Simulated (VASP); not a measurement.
# AsRu (F-43m) in VASP: settings compared

The runs below take AsRu through single point, with PBE, r2SCAN.

Program: VASP 6.6.1. These are calculated values, not measurements. Logs are shortened: lines on timing, memory, paths and dates and some standing lists are left out, and cuts for length are marked.

## (1) The cell of the first run

It takes space group F-43m (No. 216, cubic). The conventional cell has a = 5.474 Å, b = 5.474 Å, c = 5.474 Å, α = 90.00°, β = 90.00°, γ = 90.00°. Ru (site symmetry -43m) has 4 As at 2.37 Å within 3.1 Å. Within 3.1 Å of As (site symmetry -43m) lie 4 Ru at 2.37 Å.

## (2) Single point, PBE (20.51 Å³/atom)

Contents of INCAR:

```
SYSTEM = AsRu
PREC = Accurate
ENCUT = 500
EDIFF = 1E-6
ISMEAR = 0
SIGMA = 0.05
LREAL = .False.
LASPH = .True.
NELM = 120
ALGO = Normal
ISIF = 2
LWAVE = .False.
LCHARG = .True.
GGA = PE
LELF = .True.
LVHAR = .True.
NBANDS = 16
GGA_COMPAT = .False.
```

Contents of KPOINTS:

```
regular mesh
0
Gamma
  8 8 8
  0 0 0
```

Contents of POSCAR:

```
AsRu
1.0
    0.0000000000      2.7372209860      2.7372209860
    2.7372209860      0.0000000000      2.7372209860
    2.7372209860      2.7372209860      0.0000000000
Ru As
1 1
Direct
    0.0000000000      0.0000000000      0.0000000000
    0.2500000000      0.2500000000      0.2500000000
```

Potentials or basis: VASP PAW PBE potentials, release 64 (Ru_pv, As).

Launch:

```bash
$ cat potpaw_PBE.64/Ru_pv/POTCAR potpaw_PBE.64/As/POTCAR > POTCAR
$ mpirun -np 1 vasp_std > vasp.out
```

OUTCAR:

```text
SYSTEM = AsRu
   PREC = Accurate
   ENCUT = 500
   EDIFF = 1E-6
   ISMEAR = 0
   LREAL = .False.
   LASPH = .True.
   NELM = 120
   ISIF = 2
   GGA = PE

 ion  position               nearest neighbor table
   1  0.000  0.000  0.000-   2 2.37   2 2.37   2 2.37   2 2.37
   2  0.250  0.250  0.250-   1 2.37   1 2.37   1 2.37   1 2.37

  LATTYP: Found a face centered cubic cell.
 ALAT       =     5.4744419720

  Lattice vectors:

 A1 = (   0.0000000000,   2.7372209860,   2.7372209860)
 A2 = (   2.7372209860,   0.0000000000,   2.7372209860)
 A3 = (   2.7372209860,   2.7372209860,   0.0000000000)

Analysis of symmetry for initial positions (statically):
=====================================================================
 Subroutine PRICEL returns:
 Original cell was already a primitive cell.

 Routine SETGRP: Setting up the symmetry group for a
 face centered cubic supercell.

 Subroutine GETGRP returns: Found 24 space group operations
 (whereof 24 operations were pure point group operations)
 out of a pool of 48 trial point group operations.

The static configuration has the point symmetry T_d .

Analysis of symmetry for dynamics (positions and initial velocities):
=====================================================================
 Subroutine PRICEL returns:
 Original cell was already a primitive cell.

 Routine SETGRP: Setting up the symmetry group for a
 face centered cubic supercell.

 Subroutine GETGRP returns: Found 24 space group operations
 (whereof 24 operations were pure point group operations)
 out of a pool of 48 trial point group operations.

The dynamic configuration has the point symmetry T_d .

 Subroutine INISYM returns: Found 24 space group operations
 (whereof 24 operations are pure point group operations),
 and found     1 'primitive' translations

----------------------------------------------------------------------------------------

                                     Primitive cell

  volume of cell :      41.0166

  direct lattice vectors                    reciprocal lattice vectors
     0.000000000  2.737220986  2.737220986    -0.182667020  0.182667020  0.182667020
     2.737220986  0.000000000  2.737220986     0.182667020 -0.182667020  0.182667020
     2.737220986  2.737220986  0.000000000     0.182667020  0.182667020 -0.182667020

  length of vectors
     3.871015042  3.871015042  3.871015042     0.316388559  0.316388559  0.316388559

  position of ions in fractional coordinates (direct lattice)
     0.000000000  0.000000000  0.000000000
     0.250000000  0.250000000  0.250000000

  ion indices of the primitive-cell ions
   primitive index   ion index
                 1           1
                 2           2

----------------------------------------------------------------------------------------

 KPOINTS: regular mesh

Automatic generation of k-mesh.
 Grid dimensions read from file:
 generate k-points for:    8    8    8

 Generating k-lattice:

  Cartesian coordinates                     Fractional coordinates (reciprocal lattice)
    -0.022833377  0.022833377  0.022833377     0.125000000  0.000000000  0.000000000
     0.022833377 -0.022833377  0.022833377     0.000000000  0.125000000  0.000000000
     0.022833377  0.022833377 -0.022833377     0.000000000  0.000000000  0.125000000

  Length of vectors
     0.039548570  0.039548570  0.039548570

  Shift w.r.t. Gamma in fractional coordinates (k-lattice)
     0.000000000  0.000000000  0.000000000

 Subroutine IBZKPT returns following result:
 ===========================================

 Found     29 irreducible k-points:

 Following reciprocal coordinates:
            Coordinates               Weight
  0.000000  0.000000  0.000000      1.000000
  0.125000  0.000000  0.000000      8.000000
  0.250000  0.000000  0.000000      8.000000
  0.375000  0.000000  0.000000      8.000000
  0.500000  0.000000  0.000000      4.000000
  0.125000  0.125000  0.000000      6.000000
[... 16 lines left out ...]
  0.500000  0.250000  0.125000     48.000000
 -0.375000  0.250000  0.125000     24.000000
 [... further k-points ...]
   k-points           NKPTS =     29   k-points in BZ     NKDIM =     29   number of bands    NBANDS=     16
   number of dos      NEDOS =    301   number of ions     NIONS =      2
   total plane-waves  NPLWV =  21952
   dimension x,y,z NGX =    28 NGY =   28 NGZ =   28
   dimension x,y,z NGXF=    56 NGYF=   56 NGZF=   56
   ions per type =               1   1
   NGX,Y,Z   is equivalent  to a cutoff of  12.02, 12.02, 12.02 a.u.
   NGXF,Y,Z  is equivalent  to a cutoff of  24.05, 24.05, 24.05 a.u.
 SYSTEM =  AsRu
   PREC   = accura    normal or accurate (medium, high low for compatibility)
   ISTART =      0    job   : 0-new  1-cont  2-samecut
   ICHARG =      2    charge: 1-file 2-atom 10-const
   ISPIN  =      1    spin polarized calculation?
   LNONCOLLINEAR =      F non collinear calculations
   LSORBIT =      F    spin-orbit coupling
   LASPH  =      T    aspherical Exc in radial PAW
   ENCUT  =  500.0 eV  36.75 Ry    6.06 a.u.   7.06  7.06  7.06*2*pi/ulx,y,z
   NELM   =    120;   NELMIN=  2; NELMDL= -5     # of ELM steps
   EDIFF  = 0.1E-05   stopping-criterion for ELM
   LREAL  =      F    real-space projection
   EDIFFG = 0.1E-04   stopping-criterion for IOM
   NSW    =      0    number of steps for IOM
   IBRION =     -1    ionic relax: 0-MD 1-quasi-New 2-CG
   NFREE  =      0    steps in history (QN), initial steepest desc. (CG)
   ISIF   =      2    stress and relaxation
   ISYM   =      2    0-nonsym 1-usesym 2-fastsym
   POTIM  = 0.5000    time-step for ionic-motion
   TEBEG  =    0.0;   TEEND  =   0.0 temperature during run
   PSTRESS=    0.0 pullay stress
   NELECT =      19.0000    total number of electrons
   NUPDOWN=      -1.0000    fix difference up-down
   EMIN   =  10.00;   EMAX   =-10.00  energy-range for DOS
   EFERMI =   0.00;   METHOD = LEGACY
   ISMEAR =     0;   SIGMA  =   0.05  broadening in eV -4-tet -1-fermi 0-gaus
   EFERMI_NEDOS =   21; number of points for ismear=-14 and -15
   IALGO  =     38    algorithm
   IMIX   =      4    mixing-type and parameters
     AMIX     =   0.40;   BMIX     =  1.00
     AMIX_MAG =   1.60;   BMIX_MAG =  1.00
  volume/ion in A,a.u.               =      20.51       138.40
  Fermi-wavevector in a.u.,A,eV,Ry     =   1.266697  2.393711 21.830847  1.604522
  Thomas-Fermi vector in A             =   2.399884
   LORBIT       =      0    0 simple, 1 ext, 2 COOP (PROOUT), +10 PAW based schemes
   GGA     = PE    functional components
   LHFCALC =     F    Hartree Fock is set to
   AEXX    =    0.0000 exact exchange contribution
   IVDW    =     0    specifies the selected vdW correction
   LEPSILON=     F    determine dielectric tensor
   LRPA    =     F    only Hartree local field effects (RPA)
 non-spin polarized calculation
 Gauss-broadening in eV      SIGMA  =   0.05
  energy-cutoff  :      500.00
  volume of cell :       41.02
 maximum number of plane-waves:      1056
   NGX = 15   NGY = 15   NGZ = 15

 number of electron      19.0000001 magnetization

 Free energy of the ion-electron system (eV)
  ---------------------------------------------------
  ext. energy  EPLUGINS =         0.00000000
  ---------------------------------------------------
  free energy    TOTEN  =       -13.61189548 eV

  energy without entropy =      -13.60835187  energy(sigma->0) =      -13.61012367

 E-fermi :   5.9391     XC(G=0): -10.6092

 val. band max:        5.7676387317   @ k =   0.5000   0.5000   0.0000
 cond. band min:       5.9397521433   @ k =   0.5000   0.2500   0.1250
 fundamental gap:      0.1721134116
 Fermi energy:         5.9390575491

 k-point     1 :       0.0000    0.0000    0.0000
  band No.  band energies     occupation
      1     -36.3039      2.00000
      2     -36.3039      2.00000
      3     -36.3039      2.00000
      4      -6.2428      2.00000
      5       1.8920      2.00000
      6       1.8920      2.00000
[... 8 lines left out ...]
     15      14.3583      0.00000
     16      14.3583      0.00000

 k-point     2 :       0.1250    0.0000    0.0000
  band No.  band energies     occupation
      1     -36.3081      2.00000
      2     -36.3046      2.00000
      3     -36.3046      2.00000
      4      -6.0975      2.00000
      5       1.7449      2.00000
      6       1.9686      2.00000
[... 8 lines left out ...]
     15      14.6735      0.00000
     16      14.6735      0.00000

 k-point     3 :       0.2500    0.0000    0.0000
  band No.  band energies     occupation
      1     -36.3183      2.00000
      2     -36.3062      2.00000
      3     -36.3062      2.00000
      4      -5.7251      2.00000
      5       1.4859      2.00000
      6       2.1338      2.00000
[... 8 lines left out ...]
     15      15.2172      0.00000
     16      15.2172      0.00000

 k-point     4 :       0.3750    0.0000    0.0000
  band No.  band energies     occupation
      1     -36.3285      2.00000
      2     -36.3079      2.00000
      3     -36.3079      2.00000
      4      -5.3175      2.00000
      5       1.3866      2.00000
      6       2.2545      2.00000
[... 8 lines left out ...]
     15      15.4483      0.00000
     16      15.4483      0.00000
[... 324 lines left out ...]
 k-point    22 :       0.3750    0.2500    0.1250
  band No.  band energies     occupation
      1     -36.3214      2.00000
      2     -36.3113      2.00000
      3     -36.3082      2.00000
      4      -5.4360      2.00000
      5       1.3145      2.00000
      6       2.2626      2.00000
[... 8 lines left out ...]
     15      14.7623      0.00000
     16      16.7949      0.00000

 k-point    23 :       0.5000    0.2500    0.1250
  band No.  band energies     occupation
      1     -36.3273      2.00000
      2     -36.3143      2.00000
      3     -36.3100      2.00000
      4      -5.1008      2.00000
      5       1.4455      2.00000
      6       2.1904      2.00000
[... 8 lines left out ...]
     15      15.2741      0.00000
     16      17.1773      0.00000

 k-point    24 :      -0.3750    0.2500    0.1250
  band No.  band energies     occupation
      1     -36.3299      2.00000
      2     -36.3153      2.00000
      3     -36.3109      2.00000
      4      -4.9559      2.00000
      5       1.6536      2.00000
      6       2.0923      2.00000
[... 8 lines left out ...]
     15      16.0922      0.00000
     16      17.6030      0.00000

 [... further k-points ...]
[... 5 lines left out ...]
  --------------------------------------------------------------------------------------
  -------------------------------------------------------------------------------------
  Total        0.0069803      0.0069803      0.0069803      0.0000000     -0.0000000      0.0000000
  in kB        0.2726638      0.2726638      0.2726638      0.0000000     -0.0000000      0.0000000
  external PRESSURE =       0.2726638 kB  Pullay stress =       0.0000000 kB

 VOLUME and BASIS-vectors are now :
 -----------------------------------------------------------------------------
  energy-cutoff  :      500.00
  volume of cell :       41.02
      direct lattice vectors                 reciprocal lattice vectors
     0.000000000  2.737220986  2.737220986    -0.182667020  0.182667020  0.182667020
     2.737220986  0.000000000  2.737220986     0.182667020 -0.182667020  0.182667020
     2.737220986  2.737220986  0.000000000     0.182667020  0.182667020 -0.182667020

 POSITION                                       TOTAL-FORCE (eV/Angst)
 -----------------------------------------------------------------------------------
      0.00000      0.00000      0.00000         0.000000      0.000000     -0.000000
      1.36861      1.36861      1.36861        -0.000000     -0.000000      0.000000
 -----------------------------------------------------------------------------------
    total drift:                               -0.000000     -0.000000     -0.000000

  FREE ENERGIE OF THE ION-ELECTRON SYSTEM (eV)
  ---------------------------------------------------
  free  energy   TOTEN  =       -13.6118954777 eV

  energy  without entropy=      -13.6083518668  energy(sigma->0) =      -13.61012367
```

Wall time 42 s (1 thread of Intel Xeon (Emerald Rapids), shared host); peak memory 0.16 GiB.

Results:

```yaml
Free_energy: -13.6119 eV
Pressure: 0.0 GPa
Band_gap_on_the_k_mesh: zero (an odd number of electrons rules out a gap without spin polarisation)
```

Levels at points of the mesh, in eV from the Fermi level:
```
           k point  band 5  band 6  band 7  band 8  band 9  band 10  band 11  band 12  band 13  band 14
(0.00, 0.00, 0.00)   -4.05   -4.05   -4.05   -1.36   -1.36     3.79     5.33     5.33     5.33     8.42
(0.50, 0.00, 0.00)   -4.52   -3.65   -3.65   -1.12   -1.12    -0.67     3.03     3.03     5.46     9.54
(0.50, 0.50, 0.00)   -5.17   -2.57   -2.57   -1.74   -0.84    -0.17     0.43     0.43     6.37     7.35
```

Caveat: an odd number of electrons without spin polarisation forces a metal; a magnetic or distorted state may lie lower.

(Part 1 of 2 ends here.)

The gap in the log of VASP goes by the Fermi energy; the results here count the filled bands.